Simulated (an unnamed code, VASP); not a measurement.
# Si26SbC27 (Sb_Si) in two plane-wave programs

Wanted: the spread between two codes on one cell, functional and k mesh. Of the first pair: The structure shown is the start of the unnamed-code relaxation below; VASP solves that cell, so the two are compared at the walk's first step.

Main program and level: unnamed code; plane waves, with VASP 6.6.1 beside it; r2SCAN.

**1. The structure**

The cell holds 54 atoms: 26 Si, 27 C and 1 Sb. Its edges and angles: a = 9.242 Å, b = 9.242 Å, c = 9.242 Å, α = 60.0°, β = 60.0°, γ = 60.0°. It derives from SiC (SiC (F-43m)). Nearest the centre at fractional (0.333, 0.667, 0.667): Sb54 at 0.05 Å, C35 at 1.84 Å, C41 at 1.86 Å, C44 at 1.89 Å, C43 at 1.91 Å, Si13 at 3.03 Å, Si17 at 3.06 Å, Si9 at 3.06 Å. The cell carries charge −1.

Structure file:

```xyz
54
Lattice="0.0000 6.5349 6.5349 6.5349 0.0000 6.5349 6.5349 6.5349 0.0000" Properties=species:S:1:pos:R:3 pbc="T T T"
Si    6.5113    6.5195   13.0285
Si    8.6662    2.1754    6.5179
Si   10.9188    4.3970    6.5459
Si    2.1691    0.0490    2.1823
Si    4.4000    8.7016    8.6913
Si    6.5314    4.3722    2.2257
Si    4.4038    6.5292   10.9071
Si    6.4860    2.1839    4.3477
Si    8.7245    4.3377    4.4015
Si    6.5668    2.2167    8.7099
Si    8.7290    4.3991    8.7343
Si   10.8488    6.5218    8.7357
Si    8.7283    8.6878    4.3969
Si    4.3515    4.3188    4.3242
Si    6.5740    6.5365    4.3255
Si    4.3627    2.2269    6.5247
Si    6.5389    4.3885    6.4966
Si    6.5277    4.3330   10.8480
Si    2.1900    6.4885    4.3711
Si    4.3905    8.6777    4.3468
Si    2.1621    4.4039    6.5354
Si    4.3592    6.5505    6.5823
Si    6.5385    8.7603    6.5512
Si    4.3646    4.4046    8.7018
Si    6.5135    6.5766    8.7306
Si    8.6857    8.7482    8.6905
C     1.0993    1.0546    1.1239
C     3.2536    3.2986    1.1257
C     5.4679    5.4258    1.0490
C     3.2336    1.1192    3.2461
C     5.4679    3.2889    3.2281
C     7.6717    5.4309    3.2704
C     5.4563    1.1357    5.4605
C     7.6454    3.2721    5.4008
C     9.7990    5.4846    5.4770
C     1.0649    3.2802    3.2257
C     3.2896    5.4604    3.2251
C     5.4405    7.6367    3.3155
C     3.2224    3.2788    5.4272
C     5.4528    5.4043    5.4186
C     7.6046    7.5840    5.4685
C     5.4480    3.3143    7.6067
C     7.6402    5.4004    7.6376
C     9.8415    7.6123    7.5952
C     1.1053    5.4914    5.4579
C     3.3038    7.6253    5.4115
C     5.4937    9.7996    5.4595
C     3.2552    5.4032    7.6472
C     5.4661    7.5980    7.5865
C     7.6731    9.8078    7.6320
C     5.4177    5.4392    9.7615
C     7.6689    7.6223    9.8243
C     9.8001    9.7920    9.7535
Sb    8.7452    6.4983    6.5467
```

**2. The unnamed code: relaxation, r2SCAN**

The unnamed code runs on its PAW soft_1 files.

The two programs are compared at the cell with which this relaxation starts, whose forces are those of its first step.

Contents of input.yaml:

```yaml
crystal:
  lattice:
    - [0.0, 2.17829624, 2.17829624]
    - [2.17829624, 0.0, 2.17829624]
    - [2.17829624, 2.17829624, 0.0]
  atoms:
    - { symbol: Si, position: [0.0, 0.0, 0.0] }
    - { symbol: C, position: [0.25, 0.25, 0.25] }
  supercell: [3, 3, 3]
  defects: [{ substitution: { at: 34, symbol: Sb } }]
total_charge: -1
basis:
  ecutwfc: 500
  xc_grid: 2
hamiltonian:
  xc: r2scan
  pseudopotentials: { kind: paw, paw: { folder: soft_1 } }
kpoints:
  mp_grid: { grid: [2, 2, 2], shift: [0.5, 0.5, 0.5] }
scf:
  occupations: { method: fixed }
  max_iter: 60
output:
  forces: true
  charged_corrections: { epsilon: 7.06, static_epsilon: 10.43 }
relax:
  f_tol: 0.02
  max_steps: 80
  random_displacement: { amplitude: 0.05, seed: 6456 }
checkpoint:
  write: "../qm1.relax.run"
  compress: false
  write_wavefunctions: true
  write_every: 100000
```

Command:

```
$ dft run input.yaml --threads 4 --pin off --max-ram 7536MiB --backend cpu --events-out ev --progress --plain --runs-dir out
```

Numbers of over 12 decimals in the logs are rounded to 6 here.

What it wrote:

```text
Engine: dft, x86_64-unknown-linux-gnu
Pseudopotentials: kind: paw
Pseudopotential: Si, paw, valence charge 4, recommended cutoff 500 eV (meta_gga), soft_1/Si.paw
Pseudopotential: C, paw, valence charge 4, recommended cutoff 500 eV (meta_gga), soft_1/C.paw
Pseudopotential: Sb, paw, valence charge 15, recommended cutoff 500 eV (meta_gga), soft_1/Sb.paw
Functional definition: r2SCAN
  parameter k0 = 0.174
  parameter k1 = 0.065
  parameter a1 = 4.9479
  exchange = r2scan_x(k0 = k0, k1 = k1, a1 = a1)
  correlation = r2scan_c
Crystal: 54 atoms, lattice volume = 558.142 Å³
Basis set: ecut = 500 eV, 14163 PW (Γ), exchange–correlation on 144×144×144 points (8 copies of the dense FFT grid, shifted against one another)
Bands: 168, of which v1, the nominal top of the filled ones, is band 114 counted from 1 (113 counted from 0)
Symmetry: 1 space group operations
k-points: 4 of 8 (time reversal used)
Non-local potential: Si, projectors of the file, l = 0: 2, l = 1: 2, l = 2: 1
Non-local potential: C, projectors of the file, l = 0: 2, l = 1: 2, l = 2: 1
Non-local potential: Sb, projectors of the file, l = 0: 2, l = 1: 2, l = 2: 2, l = 3: 1
PAW form: soft (Blöchl's): semilocal exchange-correlation on the pseudo side does not see the compensation charge
PAW frozen core: Si, regenerated for the run's functional (the file was generated under x = pbe(κ = 0.804, μ = 0.219515), c = pbe(β = 0.066725))
PAW frozen core: C, regenerated for the run's functional (the file was generated under x = pbe(κ = 0.804, μ = 0.219515), c = pbe(β = 0.066725))
PAW frozen core: Sb, regenerated for the run's functional (the file was generated under x = pbe(κ = 0.804, μ = 0.219515), c = pbe(β = 0.066725))
PAW one-centre angular grid: Si, 302 points (default); XC on 160 Gauss nodes
PAW one-centre angular grid: C, 302 points (default); XC on 219 of its mesh's 2255 points in the sphere
PAW one-centre angular grid: Sb, 590 points (default); XC on 160 Gauss nodes
Initial density: superposition of atomic densities (chi_scale 0.1, normalization cell, long waves kept (reshape's long-wave potential 0.02 eV rms))
Initial wavefunctions: pseudopotential atomic-orbital guess
Functional: x = r2scan, c = r2scan; τ floored in thin density (d = 2e-4 eV/Å³)
SCF iter   1: F=—  HF=-29934.221724 eV  |F-HF|=—  |Δ(HF+E_count)|=         —  Δρ=1.31e-1  dr2=1.18e2  dr2_τ=1.41e1  ethr=3.10e-3  ⟨swp⟩=5.0  Hψ=2328  notcnv=0  defer=208
preconditioner: auto → Resta (q_TF=auto, 2.350 Å⁻¹)  ε∞=3.9  [insulator: Δε(μ)=0.005 eV  Ē_g=13.653 eV  n_scr=112 (ndim 8)  ℏωp=23.2 eV  f_vac=0.000  ε∞_Penn≈3.9]
SCF iter   2: F=—  HF=-29904.871322 eV  |F-HF|=—  |Δ(HF+E_count)|=    2.94e1  Δρ=4.89e-2  dr2=1.27e1  dr2_τ=1.31e0  ethr=3.10e-3  ⟨swp⟩=3.2  Hψ=1467  notcnv=0  defer=199
SCF iter   3: F=—  HF=-29905.276763 eV  |F-HF|=—  |Δ(HF+E_count)|=   4.05e-1  Δρ=1.82e-2  dr2=1.20e0  dr2_τ=4.13e-2  ethr=3.10e-3  ⟨swp⟩=2.0  Hψ=1042  notcnv=0  defer=208
SCF iter   4: F=—  HF=-29905.526006 eV  |F-HF|=—  |Δ(HF+E_count)|=   2.49e-1  Δρ=1.86e-3  dr2=1.78e-2  dr2_τ=1.53e-3  ethr=5.25e-4  ⟨swp⟩=3.0  Hψ=924  notcnv=0  defer=208
SCF iter   5: F=—  HF=-29905.527256 eV  |F-HF|=—  |Δ(HF+E_count)|=   1.25e-3  Δρ=6.26e-4  dr2=2.86e-3  dr2_τ=1.43e-4  ethr=7.83e-6  ⟨swp⟩=3.0  Hψ=829  notcnv=0  defer=208
SCF iter   6: F=—  HF=-29905.527106 eV  |F-HF|=—  |Δ(HF+E_count)|=   1.50e-4  Δρ=1.55e-4  dr2=1.49e-4  dr2_τ=8.14e-6  ethr=1.25e-6  ⟨swp⟩=3.0  Hψ=1136  notcnv=0  defer=208
SCF iter   7: F=—  HF=-29905.527140 eV  |F-HF|=—  |Δ(HF+E_count)|=   3.44e-5  Δρ=4.23e-5  dr2=1.22e-5  dr2_τ=7.91e-7  ethr=6.54e-8  ⟨swp⟩=2.0  Hψ=915  notcnv=0  defer=208
SCF iter   8: F=-29905.527142 eV  HF=-29905.527143 eV  |F-HF|=5.78e-7  |Δ(HF+E_count)|=   2.30e-6  Δρ=1.33e-5  dr2=1.32e-6  dr2_τ=1.41e-7  ethr=4.39e-9  ⟨swp⟩=4.2  Hψ=2037  notcnv=0
SCF 1 converged in 8 iterations: F = -29905.527142 eV  dr2 = 1.32e-6
  greatest PAW one-centre occupation: 0.996 electrons in one spin orbital (limit 2), on the Sb atom at site 34 (counted from 0), in its partial waves of l = 2
relax step   1: F+E_penalty+E_count = -29905.52714198 eV  Δ(F+E_penalty+E_count) = +0.000e0 eV  max|allowed force component| = 5.251e0 eV/Å  Δτ_max = 0.0000 Å  (8 SCF iters, dr2 threshold 1.00e-5 eV, accepted)
Initial density: handed on by an earlier stage of this run
Initial wavefunctions: those handed on with the density
iter 1 solved again at ethr=4.83e-4 eV; its pass at ethr=3.10e-3 eV (dr2=1.10e0 eV) is discarded
SCF iter   1: F=—  HF=-29908.952141 eV  |F-HF|=—  |Δ(HF+E_count)|=         —  Δρ=1.28e-2  dr2=1.13e0  dr2_τ=1.00e0  ethr=4.83e-4  ⟨swp⟩=1.0  Hψ=2430  notcnv=0  defer=194
preconditioner: auto → Resta (q_TF=auto, 2.350 Å⁻¹)  ε∞=4.3  [insulator: Δε(μ)=0.058 eV  Ē_g=12.840 eV  n_scr=112 (ndim 8)  ℏωp=23.2 eV  f_vac=0.000  ε∞_Penn≈4.3]
[...]
k-point 2: bands = [... 110 lower, 8.9918, 9.2500, 9.4711, 11.8426, 13.0537, 13.1563, 13.6306, 13.6844, ... 50 higher]
  k-point 3: bands = [... 110 lower, 8.9919, 9.2500, 9.4711, 11.8426, 13.0535, 13.1564, 13.6304, 13.6846, ... 50 higher]
--- Relaxed structure (5 steps of the walk, 5 accepted, 0 SCFs on fresh bases) ---
  F+E_penalty+E_count = -29909.35776495 eV   max|allowed force component| = 7.621e-3 eV/Å
  atoms:
    - { symbol: Si, position: [-0.0005479, 5.4775624756818616e-5, 0.00132702] }
    - { symbol: C, position: [0.083377, 0.083045, 0.084279] }
    - { symbol: Si, position: [-0.0010322, 0.000839126, 0.333736] }
    - { symbol: C, position: [0.083220, 0.082684, 0.417987] }
    - { symbol: Si, position: [-0.00454345, 0.00524332, 0.667454] }
    - { symbol: C, position: [0.083097, 0.083015, 0.751405] }
    - { symbol: Si, position: [-0.00102687, 0.332490, 0.00209249] }
    - { symbol: C, position: [0.083217, 0.416756, 0.083926] }
    - { symbol: Si, position: [-0.000526937, 0.332966, 0.334223] }
    - { symbol: C, position: [0.082952, 0.416491, 0.417728] }
    - { symbol: Si, position: [-0.000397291, 0.333081, 0.667966] }
    - { symbol: C, position: [0.082919, 0.416463, 0.751721] }
    - { symbol: Si, position: [-0.00449948, 0.666210, 0.00644288] }
    - { symbol: C, position: [0.083097, 0.750158, 0.084268] }
    - { symbol: Si, position: [-0.000417465, 0.666775, 0.334319] }
    - { symbol: C, position: [0.082939, 0.750473, 0.417711] }
    - { symbol: Si, position: [-0.00379233, 0.665726, 0.666963] }
    - { symbol: C, position: [0.060562, 0.757670, 0.758892] }
    - { symbol: Si, position: [0.333426, -0.000463005, 0.000772955] }
    - { symbol: C, position: [0.416486, 0.082918, 0.084149] }
    - { symbol: Si, position: [0.332673, 0.00527884, 0.330215] }
    - { symbol: C, position: [0.416646, 0.082998, 0.417865] }
    - { symbol: Si, position: [0.332312, 0.00504692, 0.667056] }
    - { symbol: C, position: [0.416619, 0.082916, 0.751395] }
    - { symbol: Si, position: [0.332634, 0.329003, 0.00651853] }
    - { symbol: C, position: [0.416654, 0.416620, 0.084238] }
    - { symbol: Si, position: [0.333172, 0.333091, 0.334360] }
    - { symbol: C, position: [0.416961, 0.416451, 0.417685] }
    - { symbol: Si, position: [0.332178, 0.329708, 0.666944] }
    - { symbol: C, position: [0.424122, 0.394047, 0.758912] }
    - { symbol: Si, position: [0.332339, 0.665820, 0.00623942] }
    - { symbol: C, position: [0.416603, 0.750149, 0.084173] }
    - { symbol: Si, position: [0.332186, 0.665729, 0.330958] }
    - { symbol: C, position: [0.424124, 0.757682, 0.395301] }
    - { symbol: Sb, position: [0.332202, 0.665660, 0.666925] }
    - { symbol: C, position: [0.423055, 0.756619, 0.757831] }
    - { symbol: Si, position: [0.666160, -0.000374636, 0.000892125] }
    - { symbol: C, position: [0.749499, 0.083053, 0.084283] }
    - { symbol: Si, position: [0.666563, 3.726359769129495e-5, 0.334241] }
    - { symbol: C, position: [0.749519, 0.083054, 0.418140] }
    - { symbol: Si, position: [0.666009, -0.00045014, 0.668171] }
    - { symbol: C, position: [0.749404, 0.082918, 0.751233] }
    - { symbol: Si, position: [0.666539, 0.333028, 0.00128797] }
    - { symbol: C, position: [0.749519, 0.416887, 0.084305] }
    - { symbol: Si, position: [0.667343, 0.332502, 0.333743] }
    - { symbol: C, position: [0.749160, 0.416753, 0.417984] }
    - { symbol: Si, position: [0.671733, 0.329037, 0.667380] }
    - { symbol: C, position: [0.749470, 0.416617, 0.751416] }
    - { symbol: Si, position: [0.666019, 0.666912, 0.000788095] }
    - { symbol: C, position: [0.749404, 0.749979, 0.084165] }
    - { symbol: Si, position: [0.671691, 0.666184, 0.330284] }
    - { symbol: C, position: [0.749490, 0.750165, 0.417859] }
    - { symbol: Si, position: [0.671436, 0.665839, 0.667106] }
    - { symbol: C, position: [0.749434, 0.750131, 0.751361] }
```

Elapsed: 2.3 min, on 4 threads of Intel Xeon Platinum 8259CL at 2.50GHz (Skylake/Cascade Lake), shared host; peak memory 2.9 GiB.

In the SCF lines HF is the Harris–Foulkes energy and dr2 the Hartree energy of the density residual, in eV; the loop may stop once dr2 is under the threshold and the program's other checks hold. Hψ counts applications of the Hamiltonian.

**3. VASP: single point, r2SCAN, start cell, pair 1**

The same cell, functional and mesh now go to VASP, with its own data sets.

Lines of VASP's logs that name or quote its potential files are left out.

Contents of INCAR:

```
SYSTEM = Si26SbC27
PREC = Accurate
ENCUT = 580
EDIFF = 1E-06
NELM = 120
ISMEAR = 0
SIGMA = 0.01
LREAL = Auto
ALGO = Normal
METAGGA = R2SCAN
LASPH = .TRUE.
NELECT = 218
NBANDS = 152
LORBIT = 11
LWAVE = .FALSE.
LCHARG = .FALSE.
ISIF = 2
ISYM = 0
GGA_COMPAT = .FALSE.
EFERMI = MIDGAP
LMIXTAU = .TRUE.
KPAR = 4
```

Contents of POSCAR:

```
Si26SbC27
1.0
    0.0000000000      6.5348887282      6.5348887282
    6.5348887282      0.0000000000      6.5348887282
    6.5348887282      6.5348887282      0.0000000000
Si C Sb
26 27 1
Direct
    0.9974724895      0.9962091168      0.0001741422
    0.0020712671      0.9953312901      0.3308188693
    0.0018489986      0.9998373346      0.6710039271
    0.0047589181      0.3291921392      0.0027368484
    0.9941132892      0.3358655505      0.3374446133
    0.0050878449      0.3354948479      0.6639654752
    0.9971461641      0.6719051667      0.0019786871
    0.0034854457      0.6618166246      0.3307035651
    0.0011232020      0.6724125204      0.6626521399
    0.3335824206      0.9992544632      0.0056241202
    0.3369894411      0.9995755857      0.3361768794
    0.3373238768      0.9994561499      0.6606782731
    0.3333197535      0.3395194000      0.9961314567
    0.3283544815      0.3333588513      0.3325325174
    0.3280800315      0.3338232051      0.6721596469
    0.3358013566      0.6626372200      0.0049637417
    0.3325428466      0.6616043027      0.3390130409
    0.6620815105      0.9979251368      0.0009811950
    0.6633288156      0.0055532698      0.3295696514
    0.6606145383      0.0045568488      0.6672926933
    0.6715687416      0.3285163817      0.0023348523
    0.6712911547      0.3359666999      0.3310976039
    0.6712437170      0.3312590451      0.6692984658
    0.6688642579      0.6627311772      0.0051534925
    0.6728264524      0.6631656911      0.3335542640
    0.6697169121      0.6601436810      0.6689768842
    0.0825684296      0.0894103212      0.0788173328
    0.0895751289      0.0826900843      0.4151895484
    0.0770406385      0.0834835944      0.7532370029
    0.0865901507      0.4101509775      0.0846718319
    0.0802675488      0.4137116350      0.4230150833
    0.0787819076      0.4216771111      0.7522821282
    0.0872227552      0.7483761703      0.0865714817
    0.0786154931      0.7478377526      0.4220992299
    0.0889571382      0.7491596573      0.7503255532
    0.4163065529      0.0772983322      0.0856528739
    0.4128487281      0.0806667905      0.4227223469
    0.4217136075      0.0856456052      0.7468879277
    0.4195661340      0.4109347705      0.0821738552
    0.4108858791      0.4182980941      0.4161093804
    0.4168315810      0.4199877173      0.7437067718
    0.4187571685      0.7452623453      0.0884133646
    0.4130022885      0.7557414067      0.4133928078
    0.4105666694      0.7516909169      0.7542964701
    0.7531894887      0.0820074407      0.0871383621
    0.7446918689      0.0833992012      0.4221703865
    0.7471727834      0.0882729644      0.7524019466
    0.7494540770      0.4207575851      0.0773641329
    0.7435805263      0.4173403884      0.4191082838
    0.7472776053      0.4206114464      0.7535614155
    0.7485250635      0.7452237066      0.0838118326
    0.7481213075      0.7552455298      0.4182869233
    0.7456449838      0.7468766804      0.7527754801
    0.3289880807      0.6728144400      0.6654185987
```

Contents of KPOINTS:

```
Points of the shifted mesh
8
Reciprocal
 0.2500000000  0.2500000000  0.2500000000 1
 0.2500000000  0.2500000000  0.7500000000 1
 0.2500000000  0.7500000000  0.2500000000 1
 0.2500000000  0.7500000000  0.7500000000 1
 0.7500000000  0.2500000000  0.2500000000 1
 0.7500000000  0.2500000000  0.7500000000 1
 0.7500000000  0.7500000000  0.2500000000 1
 0.7500000000  0.7500000000  0.7500000000 1
```

PAW data sets: Si, C and Sb (PBE family, release 64).

Command:

```
$ mpirun -np 8 vasp_std
```

What it wrote:

```text
[banner, memory and clock lines left out]
running    8 mpi-ranks, on    1 nodes
[...]
|                                                                             |
|           W    W    AA    RRRRR   N    N  II  N    N   GGGG   !!!           |
|           W    W   A  A   R    R  NN   N  II  NN   N  G    G  !!!           |
|           W    W  A    A  R    R  N N  N  II  N N  N  G       !!!           |
|           W WW W  AAAAAA  RRRRR   N  N N  II  N  N N  G  GGG   !            |
|           WW  WW  A    A  R   R   N   NN  II  N   NN  G    G                |
|           W    W  A    A  R    R  N    N  II  N    N   GGGG   !!!           |
|                                                                             |
|     For optimal performance we recommend to set                             |
|       NCORE = 2 up to number-of-cores-per-socket                            |
|     NCORE specifies how many cores store one orbital (NPAR=cpu/NCORE).      |
|     This setting can greatly improve the performance of VASP for DFT.       |
[...]
DAV:   5    -0.602184763694E+03   -0.54285E-01   -0.54214E-01  3024   0.170E+00BRMIX: very serious problems
 the old and the new charge density differ
 old charge density:   217.00000 new  218.00000
BRMIX: very serious problems
 the old and the new charge density differ
 old charge density:   217.00000 new  218.00000
BRMIX: very serious problems
 the old and the new charge density differ
 old charge density:   217.00000 new  218.00000
BRMIX: very serious problems
 the old and the new charge density differ
 old charge density:   217.00000 new  218.00000
    0.485E+01
DAV:   6    -0.539341410749E+03    0.62843E+02   -0.14725E+02  2784   0.233E+01    0.278E+01
DAV:   7    -0.512125001005E+03    0.27216E+02   -0.11305E+01  2808   0.824E+00    0.110E+01
DAV:   8    -0.515780286598E+03   -0.36553E+01   -0.13113E+01  2816   0.874E+00    0.613E+00
DAV:   9    -0.518094247694E+03   -0.23140E+01   -0.31851E+00  2768   0.508E+00    0.207E+00
[...]
DAV:  23    -0.519600036981E+03   -0.47049E-05   -0.17683E-06  1472   0.365E-03    0.224E-02
DAV:  24    -0.519600040387E+03   -0.34056E-05   -0.13149E-06  1456   0.329E-03    0.567E-03
DAV:  25    -0.519600040486E+03   -0.98764E-07   -0.22618E-07  1456   0.154E-03
   1 F= -.51960004E+03 E0= -.51959917E+03  d E =-.173327E-02
```

From OUTCAR (step 3):

```text
  Total       31.1160172     31.1601492     31.6302364     -0.6721780     -1.1571591     -1.2705096
  in kB       89.3202640     89.4469475     90.7963591     -1.9295246     -3.3216899     -3.6470688
  external PRESSURE =      89.8545235 kB  Pullay stress =       0.0000000 kB

 POSITION                                       TOTAL-FORCE (eV/Angst)
 -----------------------------------------------------------------------------------
      6.51125      6.51951     13.02849         0.632768      0.761559      1.136412
      8.66624      2.17540      6.51791         1.334256     -0.226405      0.332996
     10.91876      4.39702      6.54591        -0.184535     -1.766029     -0.211397
      2.16912      0.04898      2.18233         0.581818     -1.567735     -0.007157
      4.40001      8.70158      8.69126        -1.157208      0.408929     -0.071236
      6.53136      4.37219      2.22567         0.904650      0.285547     -1.427065
      4.40376      6.52917     10.90706        -0.800835      0.653721     -0.814627
      6.48601      2.18389      4.34768         1.567294      0.161991     -0.264989
      8.72450      4.33770      4.40148         0.658170     -0.061383     -1.849799
      6.56677      2.21668      8.70994        -1.280824     -0.909196     -0.383426
      8.72899      4.39907      8.73430        -0.276270     -1.717260      0.114185
     10.84879      6.52183      8.73571         2.420033      0.836492     -0.442522
      8.72833      8.68782      4.39693        -1.019419      0.760160     -1.392752
      4.35153      4.31882      4.32422         0.075885      0.700681      0.283852
[...]
-----------------------------------------------------------------------------------
    total drift:                                0.002606      0.007702     -0.020428

  FREE ENERGIE OF THE ION-ELECTRON SYSTEM (eV)
  ---------------------------------------------------
  free  energy   TOTEN  =      -519.6000404856 eV

  energy  without entropy=     -519.5983072150  energy(sigma->0) =     -519.59917385

[... 1 further part left out ...]
```

The cell is charged against a uniform background.

The run ends at a pressure of 8.99 GPa, with forces up to 9.6 eV/Å.

(Part 1 of 2 ends here.)

[Lines on the potential files, build, host, timing and source positions are cut from VASP's logs without a mark.]

[Logs are printed without paths, hosts, clocks, repeated set-up lines and the standing remarks that a program may print on its own settings, such as how far it seeks lower states.]

[Hosts, paths, dates, database ids (printed as entryN), source tags and the programs' standing remarks are cut or masked in the printed files.]

[VASP runs that did not converge can be left out without a line of their own.]
